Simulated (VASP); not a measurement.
## TaTeSe: single point with PBE+D3(BJ)

The system is TaTeSe, a slab with vacuum.

```
CELL_PARAMETERS angstrom
3.54917 0.00000 0.00000
-1.77458 3.07367 0.00000
0.00000 0.00000 24.50044
ATOMIC_POSITIONS crystal
Ta 0.00000 0.00000 0.26130
Ta 0.66667 0.83333 0.53967
Se 0.33333 0.66667 0.32653
Se 0.00000 0.50000 0.60491
Te 0.66667 0.33333 0.18367
Te 0.33333 0.16667 0.46204
```

The cell was built by a generator and needn't be a form met in nature.

The cell isn't the ideal one: upper layer slid by (0/6, 3/6) of the cell.

```
Program                : VASP 6.6.1
Task                   : single point
Functional             : PBE
Dispersion             : D3(BJ)
Potentials or basis    : VASP PAW PBE potentials, release 64 (Ta_pv, Se, Te)
Cutoff                 : 520 eV
k mesh                 : 9 × 9 × 1
Occupations            : gaussian, width 0.1 eV
Spin                   : no spin polarisation
Dipole correction      : yes
Further INCAR settings : ALGO = Fast; EDIFF = 1e-06; NBANDS = 32
```

| Item | Value |
| --- | --- |
| Largest force | 0.114 eV/Å |
| Band gap on the k mesh | none (metal or under the smearing width) |
| Dispersion energy per atom | -0.403 eV |

Forces in eV/Å, atoms in the order of the input:
```
Ta  -0.003 -0.002  0.114
Ta   0.004  0.002 -0.101
Se  -0.003 -0.002  0.072
Se   0.000  0.000  0.099
Te   0.001  0.000 -0.073
Te   0.001  0.001 -0.111
```

Levels at points of the mesh, in eV from the Fermi level:
```csv
k point,band 21,band 22,band 23,band 24,band 25,band 26
"(0.00, 0.00, 0.00)",0.22,0.23,0.23,0.41,0.62,0.67
```

Run time: 5.8 min on 1 thread of Intel(R) Xeon(R) Platinum 8488C (Sapphire Rapids), with other jobs on the host, peak memory 0.49 GiB.

The run has no spin-orbit coupling, so splittings on Ta, Te are missing.
